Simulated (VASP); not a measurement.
Calculation: PBEsol GGA, VASP's PBE PAW potentials (set 64) (plane waves; VASP 6.6.1).

VASP ran on this input.

INCAR:
```
LCHARG = .FALSE.
LMAXMIX = 6   # l cut-off of mixed one-centre charges
LASPH = .TRUE.   # aspherical one-centre terms
LWAVE = .FALSE.
SYSTEM = PtTe2
LREAL = .FALSE.   # projection in real space or not
ISMEAR = 1   # Methfessel-Paxton
EDIFF = 1E-6
ISIF = 3   # ions, shape and volume
IBRION = 2   # conjugate gradients
NELM = 100
EDIFFG = -0.02   # ionic stop
GGA = PS   # PBEsol
PREC = Accurate
SIGMA = 0.1
ALGO = Normal   # blocked Davidson
NSW = 60   # most ionic steps
ENCUT = 400   # plane-wave cut-off (eV)
```

KPOINTS:
```
kpoints
0
G
 8 8 6
```

POSCAR:
```
PtTe2
1
    2.0183031014    -3.4958031377     0.0000000000
    2.0183031014     3.4958031377     0.0000000000
    0.0000000000     0.0000000000     5.1714383818
Te Pt
2 1
Direct
  0.3333330000   0.6666670000   0.2614532819
  0.6666670000   0.3333330000   0.7385467181
  0.0000000000   0.0000000000   0.0000000000
```

POTCAR, in this order: Te Pt (PBE.64 set). Program: vasp_std.

The run wrote:

File OSZICAR:
```
       N       E                     dE             d eps       ncg     rms          rms(c)
DAV:   1     0.906572204756E+02    0.90657E+02   -0.80506E+03  1524   0.100E+03
DAV:   2    -0.121770609878E+02   -0.10283E+03   -0.10076E+03  1969   0.196E+02
DAV:   3    -0.156911902949E+02   -0.35141E+01   -0.34791E+01  1829   0.390E+01
DAV:   4    -0.157357178253E+02   -0.44528E-01   -0.44525E-01  2111   0.478E+00
DAV:   5    -0.157361345663E+02   -0.41674E-03   -0.41674E-03  1871   0.361E-01    0.137E+01
DAV:   6    -0.154237848480E+02    0.31235E+00   -0.28464E+00  1556   0.153E+01    0.905E+00
DAV:   7    -0.152998230706E+02    0.12396E+00   -0.66947E-01  1535   0.834E+00    0.390E+00
DAV:   8    -0.152711235997E+02    0.28699E-01   -0.75750E-02  1647   0.227E+00    0.105E+00
DAV:   9    -0.152685750440E+02    0.25486E-02   -0.10017E-02  1633   0.917E-01    0.500E-01
DAV:  10    -0.152685564902E+02    0.18554E-04   -0.13372E-03  1731   0.262E-01    0.862E-02
DAV:  11    -0.152685206356E+02    0.35855E-04   -0.24646E-04  1647   0.136E-01    0.363E-02
DAV:  12    -0.152685214731E+02   -0.83751E-06   -0.13407E-05  1808   0.276E-02    0.330E-02
DAV:  13    -0.152685203547E+02    0.11184E-05   -0.21696E-06  1170   0.109E-02    0.643E-03
DAV:  14    -0.152685197993E+02    0.55546E-06   -0.24140E-06  1033   0.138E-02
   1 F= -.15268520E+02 E0= -.15268816E+02  d E =-.152685E+02
       N       E                     dE             d eps       ncg     rms          rms(c)
DAV:   1    -0.152734762934E+02   -0.49559E-02   -0.12176E-01  1528   0.272E+00    0.398E-01
DAV:   2    -0.152703665265E+02    0.31098E-02   -0.20674E-02  1542   0.141E+00    0.266E-01
DAV:   3    -0.152696585924E+02    0.70793E-03   -0.19333E-03  1612   0.451E-01    0.787E-02
DAV:   4    -0.152695066340E+02    0.15196E-03   -0.70330E-04  1731   0.159E-01    0.612E-02
DAV:   5    -0.152694958589E+02    0.10775E-04   -0.53879E-05  1738   0.637E-02    0.697E-02
DAV:   6    -0.152694964403E+02   -0.58139E-06   -0.30241E-06  1519   0.138E-02
   2 F= -.15269496E+02 E0= -.15269791E+02  d E =-.976641E-03
       N       E                     dE             d eps       ncg     rms          rms(c)
DAV:   1    -0.152743583732E+02   -0.48625E-02   -0.14107E-01  1528   0.292E+00    0.427E-01
DAV:   2    -0.152707366249E+02    0.36217E-02   -0.24393E-02  1549   0.153E+00    0.291E-01
DAV:   3    -0.152699049835E+02    0.83164E-03   -0.22919E-03  1612   0.490E-01    0.857E-02
DAV:   4    -0.152697292020E+02    0.17578E-03   -0.81126E-04  1731   0.171E-01    0.660E-02
DAV:   5    -0.152697163080E+02    0.12894E-04   -0.64574E-05  1752   0.694E-02    0.753E-02
DAV:   6    -0.152697170437E+02   -0.73570E-06   -0.36132E-06  1591   0.151E-02
   3 F= -.15269717E+02 E0= -.15270001E+02  d E =-.119724E-02
       N       E                     dE             d eps       ncg     rms          rms(c)
DAV:   1    -0.152705185805E+02   -0.80227E-03   -0.39174E-02  1542   0.138E+00    0.192E-01
DAV:   2    -0.152702470143E+02    0.27157E-03   -0.11819E-03  1717   0.231E-01    0.752E-02
DAV:   3    -0.152701674826E+02    0.79532E-04   -0.12271E-04  1759   0.773E-02    0.499E-02
DAV:   4    -0.152701479361E+02    0.19546E-04   -0.47997E-05  1731   0.533E-02    0.107E-02
DAV:   5    -0.152701472597E+02    0.67647E-06   -0.44978E-06  1535   0.181E-02
   4 F= -.15270147E+02 E0= -.15270417E+02  d E =-.430216E-03
       N       E                     dE             d eps       ncg     rms          rms(c)
DAV:   1    -0.152704259214E+02   -0.27799E-03   -0.20775E-02  1542   0.100E+00    0.146E-01
DAV:   2    -0.152702813843E+02    0.14454E-03   -0.63247E-04  1717   0.169E-01    0.525E-02
DAV:   3    -0.152702384890E+02    0.42895E-04   -0.67027E-05  1759   0.571E-02    0.349E-02
DAV:   4    -0.152702284042E+02    0.10085E-04   -0.25399E-05  1724   0.397E-02    0.817E-03
DAV:   5    -0.152702278104E+02    0.59386E-06   -0.26226E-06  1102   0.146E-02
   5 F= -.15270228E+02 E0= -.15270485E+02  d E =-.510767E-03
       N       E                     dE             d eps       ncg     rms          rms(c)
DAV:   1    -0.152703484665E+02   -0.12006E-03   -0.16920E-03  1514   0.300E-01    0.311E-02
DAV:   2    -0.152703192144E+02    0.29252E-04   -0.14491E-04  1682   0.110E-01    0.272E-02
DAV:   3    -0.152703134179E+02    0.57965E-05   -0.21865E-05  1577   0.435E-02    0.956E-03
DAV:   4    -0.152703112413E+02    0.21766E-05   -0.58052E-06  1738   0.160E-02    0.544E-03
DAV:   5    -0.152703110337E+02    0.20760E-06   -0.57977E-07   757   0.654E-03
   6 F= -.15270311E+02 E0= -.15270567E+02  d E =-.832234E-04
       N       E                     dE             d eps       ncg     rms          rms(c)
DAV:   1    -0.152706156274E+02   -0.30439E-03   -0.10123E-02  1521   0.734E-01    0.765E-02
DAV:   2    -0.152704423438E+02    0.17328E-03   -0.86116E-04  1675   0.269E-01    0.634E-02
DAV:   3    -0.152704082436E+02    0.34100E-04   -0.13074E-04  1584   0.106E-01    0.237E-02
DAV:   4    -0.152703962170E+02    0.12027E-04   -0.34912E-05  1808   0.389E-02    0.128E-02
DAV:   5    -0.152703952989E+02    0.91810E-06   -0.36793E-06  1550   0.161E-02
   7 F= -.15270395E+02 E0= -.15270648E+02  d E =-.167489E-03
```

### OUTCAR
```
------------------------ aborting loop because EDIFF is reached ----------------------------------------
  FORCE on cell =-STRESS in cart. coord.  units (eV):
  Direction    XX          YY          ZZ          XY          YZ          ZX
  --------------------------------------------------------------------------------------
  Total       -0.0471602     -0.0471602     -0.0413260     -0.0000000     -0.0000000      0.0000000
  in kB       -1.0414672     -1.0414670     -0.9126271     -0.0000000     -0.0000000      0.0000000
  external PRESSURE =      -0.9985204 kB  Pullay stress =       0.0000000 kB
  volume of cell :       72.55
      direct lattice vectors                 reciprocal lattice vectors
     2.023458432 -3.504732430 -0.000000000     0.247101691 -0.142664243 -0.000000000
     2.023458432  3.504732430  0.000000000     0.247101691  0.142664243  0.000000000
    -0.000000000 -0.000000000  5.115190507     0.000000000 -0.000000000  0.195496140
  FREE ENERGIE OF THE ION-ELECTRON SYSTEM (eV)
  ---------------------------------------------------
  free  energy   TOTEN  =       -15.2703952989 eV

  energy  without entropy=      -15.2711532564  energy(sigma->0) =      -15.27064795

 reached required accuracy - stopping structural energy minimisation
```
(Selected blocks of OUTCAR.)

File CONTCAR:
```
PtTe2
   1.00000000000000
     2.0234584322331099   -3.5047324297278251   -0.0000000000000000
     2.0234584322331099    3.5047324297278251    0.0000000000000000
    -0.0000000000000000   -0.0000000000000001    5.1151905066545291
  Te              Pt
     2     1
Direct
     0.3333330000000032    0.6666669999999968    0.2628340777139637
     0.6666669999999968    0.3333330000000032    0.7371659222860364
     0.0000000000000000    0.0000000000000000    0.0000000000000000
```

The compound is PtTe2 in the 1T layered structure. This run relaxes it. Symmetry was kept, so distortions that lower it aren't found. The start is the result of an earlier pass.
